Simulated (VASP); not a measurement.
## Si4B2F: single point with PBE

The system is Si4B2F.

```
Si B F
1.0
     0.00000    4.64318    4.64318
     4.64318    0.00000    4.64318
     4.64318    4.64318    0.00000
Si B F
8 4 2
Direct
  0.89743 0.89743 0.89743
  0.94229 0.35257 0.35257
  0.89743 0.89743 0.30771
  0.35257 0.94229 0.35257
  0.30771 0.89743 0.89743
  0.35257 0.35257 0.35257
  0.89743 0.30771 0.89743
  0.35257 0.35257 0.94229
  0.12500 0.12500 0.12500
  0.62500 0.12500 0.12500
  0.12500 0.12500 0.62500
  0.12500 0.62500 0.12500
  0.50000 0.50000 0.50000
  0.75000 0.75000 0.75000
```

The cell was built by a generator and needn't be a form met in nature.

The cell isn't the ideal one: species swapped into the Cr2CdO4 type (Fd-3m, No. 227).

```yaml
Program: VASP 6.6.1
Task: single point
Functional: PBE
Potentials_or_basis: VASP PAW PBE potentials, release 64 (Si, B, F)
Cutoff: 520 eV
k_mesh: 8 × 8 × 8
Occupations: gaussian, width 0.1 eV
Spin: no spin polarisation
```

```
Pressure               : -0.1 GPa
Largest force          : 0.020 eV/Å
Band gap on the k mesh : none (metal or under the smearing width)
```

Forces on the atoms (eV/Å):
```
Si   0.012  0.012  0.012
Si  -0.012  0.012  0.012
Si  -0.012 -0.012  0.012
Si   0.012 -0.012  0.012
Si   0.012 -0.012 -0.012
Si  -0.012 -0.012 -0.012
Si  -0.012  0.012 -0.012
Si   0.012  0.012 -0.012
B    0.000  0.000  0.000
B    0.000  0.000  0.000
B    0.000  0.000  0.000
B    0.000  0.000  0.000
F    0.000  0.000  0.000
F    0.000  0.000  0.000
```

Levels at points of the mesh, in eV from the Fermi level:
```
           k point  band 26  band 27  band 28  band 29  band 30  band 31  band 32  band 33
(0.00, 0.00, 0.00)    -2.04    -2.04    -2.04    -0.68     1.54     1.54     2.02     2.02
(0.50, 0.00, 0.00)    -1.22    -1.13    -0.86    -0.86     0.56     0.56     1.93     2.21
(0.50, 0.50, 0.00)    -1.06    -0.75    -0.75    -0.64    -0.64     0.60     0.60     1.89
```

Wall time 7.9 min on 1 thread of Intel(R) Xeon(R) Platinum 8559C (Emerald Rapids), with other jobs on the host, peak memory 0.44 GiB.
